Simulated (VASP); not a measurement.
These are PBEsol GGA, VASP's PBE PAW potentials (set 64) (plane waves; VASP) values and carry that method's errors.

The input files of a VASP run:

### INCAR
```
# general
SYSTEM = SiO2
PREC   = Accurate
ENCUT  = 520
LREAL  = .False.   # projection in real space or not
LASPH  = .True.   # aspherical one-centre terms
ICHARG = 11   # fixed density

# electronic loop
EDIFF  = 1E-7   # SCF stop (eV)
NELM   = 100   # most electronic steps
ALGO   = Normal   # blocked Davidson

# smearing
ISMEAR = 0
SIGMA  = 0.05   # width (eV)

# functional
GGA    = PS

# output
LWAVE  = .False.
LCHARG = .False.
LORBIT = 11   # lm-projected
```

File POSCAR:
```
SiO2
1
    5.0871677632     0.0000000000     0.0000000000
   -2.5435838816     4.4056166418     0.0000000000
    0.0000000000     0.0000000000     5.5691980783
Si O
3 6
Direct
  0.0000000000   0.5000000000   0.3333330000
  0.5000000000   0.0000000000   0.0000000000
  0.5000000000   0.5000000000   0.6666670000
  0.5835527497   0.7917763748   0.8333330000
  0.7917763748   0.5835527497   0.5000000000
  0.2082236252   0.7917763748   0.1666670000
  0.4164472503   0.2082236252   0.8333330000
  0.2082236252   0.4164472503   0.5000000000
  0.7917763748   0.2082236252   0.1666670000
```

### KPOINTS
```
k-points along high-symmetry lines
10
Line-mode
Reciprocal
  0.000000   0.000000   0.000000 ! GAMMA
  0.500000   0.000000   0.000000 ! M

  0.500000   0.000000   0.000000 ! M
  0.333333   0.333333   0.000000 ! K

  0.333333   0.333333   0.000000 ! K
  0.000000   0.000000   0.000000 ! GAMMA

  0.000000   0.000000   0.000000 ! GAMMA
  0.000000   0.000000   0.500000 ! A

  0.000000   0.000000   0.500000 ! A
  0.500000   0.000000   0.500000 ! L

  0.500000   0.000000   0.500000 ! L
  0.333333   0.333333   0.500000 ! H

  0.333333   0.333333   0.500000 ! H
  0.000000   0.000000   0.500000 ! A

  0.500000   0.000000   0.500000 ! L
  0.500000   0.000000   0.000000 ! M

  0.333333   0.333333   0.500000 ! H
  0.333333   0.333333   0.000000 ! K
```

POTCAR, in this order: Si O (PBE.64 set). Program: vasp_std. Read from the step before: CHGCAR.

Output of the run:

File OUTCAR:
```
 ion  position               nearest neighbor table
   1  0.000  0.500  0.333-   6 1.62   9 1.62   8 1.62   5 1.62
   2  0.500  0.000  0.000-   6 1.62   9 1.62   7 1.62   4 1.62
   3  0.500  0.500  0.667-   4 1.62   7 1.62   5 1.62   8 1.62
   4  0.584  0.792  0.833-   3 1.62   2 1.62
   5  0.792  0.584  0.500-   3 1.62   1 1.62
   6  0.208  0.792  0.167-   1 1.62   2 1.62
   7  0.416  0.208  0.833-   3 1.62   2 1.62
   8  0.208  0.416  0.500-   3 1.62   1 1.62
   9  0.792  0.208  0.167-   1 1.62   2 1.62
  LATTYP: Found a hexagonal cell.
 ALAT       =     5.0871677632
 C/A-ratio  =     1.0947541614
 Subroutine PRICEL returns:
 Original cell was already a primitive cell.
 Subroutine GETGRP returns: Found 12 space group operations
The static configuration has the point symmetry D_2 .
 The point group associated with its full space group is D_6 .
The dynamic configuration has the point symmetry D_2 .
 Subroutine INISYM returns: Found 12 space group operations
   k-points           NKPTS =     90   k-points in BZ     NKDIM =     90   number of bands    NBANDS=     29
   number of dos      NEDOS =    301   number of ions     NIONS =      9
   total plane-waves  NPLWV =  67200
   dimension x,y,z NGX =    40 NGY =   40 NGZ =   42
   dimension x,y,z NGXF=    80 NGYF=   80 NGZF=   84
   ions per type =               3   6
   PREC   = accura    normal or accurate (medium, high low for compatibility)
   ISTART =      0    job   : 0-new  1-cont  2-samecut
   ICHARG =     11    charge: 1-file 2-atom 10-const
   ISPIN  =      1    spin polarized calculation?
   LNONCOLLINEAR =      F non collinear calculations
   LSORBIT =      F    spin-orbit coupling
   INIWAV =      1    electr: 0-lowe 1-rand  2-diag
   ENCUT  =  520.0 eV  38.22 Ry    6.18 a.u.   9.46  9.46 10.36*2*pi/ulx,y,z
   NELM   =    100;   NELMIN=  2; NELMDL= -5     # of ELM steps
   EDIFF  = 0.1E-06   stopping-criterion for ELM
   LREAL  =      F    real-space projection
   NLSPLINE    = F    spline interpolate recip. space projectors
   LMAXMIX     =    2 max onsite mixed and CHGCAR
   VOSKOWN=      0    Vosko Wilk Nusair interpolation
...
```

OSZICAR:
```
       N       E                     dE             d eps       ncg     rms          rms(c)
DAV:   1     0.301525557395E+03    0.30153E+03   -0.24642E+04  5220   0.151E+03
DAV:   2    -0.524392792929E+02   -0.35396E+03   -0.34318E+03  7013   0.319E+02
DAV:   3    -0.735788791816E+02   -0.21140E+02   -0.21053E+02  6110   0.889E+01
DAV:   4    -0.739115052031E+02   -0.33263E+00   -0.33207E+00  6438   0.118E+01
DAV:   5    -0.739178300664E+02   -0.63249E-02   -0.63222E-02  6011   0.157E+00
DAV:   6    -0.739180585484E+02   -0.22848E-03   -0.22845E-03  6702   0.259E-01
DAV:   7    -0.739180629708E+02   -0.44224E-05   -0.44220E-05  6011   0.369E-02
DAV:   8    -0.739180631736E+02   -0.20279E-06   -0.20273E-06  5774   0.629E-03
DAV:   9    -0.739180631790E+02   -0.53833E-08   -0.54202E-08  3939   0.119E-03
   1 F= -.73918063E+02 E0= -.73918063E+02  d E =-.151791E-19
```

File OUTCAR:
```
 val. band max:        0.3466346817   @ k =   0.0000   0.0000   0.4444

 cond. band min:       5.8692923107   @ k =   0.0000   0.0000   0.0000



 k-point     1 :       0.0000    0.0000    0.0000
  band No.  band energies     occupation
      1     -18.9462      2.00000
      2     -17.4963      2.00000
      3     -17.4963      2.00000
      4     -16.8968      2.00000
      5     -16.8549      2.00000
      6     -16.8549      2.00000
      7      -8.2099      2.00000
      8      -8.2098      2.00000
      9      -5.3925      2.00000
     10      -5.0988      2.00000
     11      -5.0039      2.00000
     12      -5.0039      2.00000
     13      -2.5273      2.00000
     14      -2.4996      2.00000
     15      -2.4996      2.00000
     16      -2.2129      2.00000
     17      -1.3768      2.00000
     18      -1.3682      2.00000
     19      -1.3682      2.00000
     20      -0.6420      2.00000
     21      -0.6419      2.00000
     22      -0.1199      2.00000
     23      -0.1199      2.00000
     24       0.1519      2.00000
     25       5.8693      0.00000
     26       9.1148      0.00000
     27       9.1148      0.00000
     28       9.3556      0.00000
     29       9.3557      0.00000

 k-point     2 :       0.0556    0.0000    0.0000
  band No.  band energies     occupation
      1     -18.9378      2.00000
      2     -17.5079      2.00000
      3     -17.4957      2.00000
      4     -16.8966      2.00000
      5     -16.8560      2.00000
      6     -16.8555      2.00000
      7      -8.2147      2.00000
      8      -8.1876      2.00000
      9      -5.3898      2.00000
     10      -5.1248      2.00000
     11      -5.0191      2.00000
     12      -4.9661      2.00000
     13      -2.5359      2.00000
     14      -2.5229      2.00000
     15      -2.4917      2.00000
     16      -2.1704      2.00000
     17      -1.3973      2.00000
     18      -1.3846      2.00000
     19      -1.3681      2.00000
     20      -0.6588      2.00000
...
```

The density is held fixed in this step, so its total energy and stress have no physical meaning.

The structure comes from a computed database's SiO2 entry (P6_422); how it stands against other phases isn't given here. It is β-quartz, the high-temperature form, which distorts to α-quartz on cooling. It was relaxed first and kept its high symmetry, so the bands are those of the undistorted structure.
